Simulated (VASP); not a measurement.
Given:

```xyz
2
Lattice="0.0000 2.2911 2.2911 2.2911 0.0000 2.2911 2.2911 2.2911 0.0000" Properties=species:S:1:pos:R:3 pbc="T T T"
Zr     0.0000     0.0000     0.0000
N      2.2911     2.2911     2.2911
```

Computed with SCAN meta-GGA, VASP's PBE PAW potentials (set 64) (plane waves; VASP). Settings: 520 eV cut-off, 15×15×15 Γ-centred mesh, tetrahedra with Blöchl corrections, potentials Zr_sv N.

### Question
Give the energies of bands 6 to 11 at the high-symmetry points, in eV from the Fermi level.

### Answer

```json
[
 {"band": "6", "Γ": "-3.04", "X": "-5.02", "U": "-5.92", "L": "-8.13", "W": "-5.87"},
 {"band": "7", "Γ": "-3.04", "X": "-3.61", "U": "-5.18", "L": "-6.13", "W": "-5.16"},
 {"band": "8", "Γ": "-3.04", "X": "-3.56", "U": "-4.88", "L": "-6.13", "W": "-5.16"},
 {"band": "9", "Γ": "-0.42", "X": "-3.56", "U": "-0.78", "L": "3.11", "W": "1.01"},
 {"band": "10", "Γ": "-0.42", "X": "3.48", "U": "3.49", "L": "3.17", "W": "1.01"},
 {"band": "11", "Γ": "-0.42", "X": "4.62", "U": "3.75", "L": "3.17", "W": "4.63"}
]
```

It has no gap at this level: it comes out as a metal or semimetal.

The compound is ZrN in the rock salt structure. It was relaxed first. The electron count is odd and the run is not spin-polarised, which forces a metal.
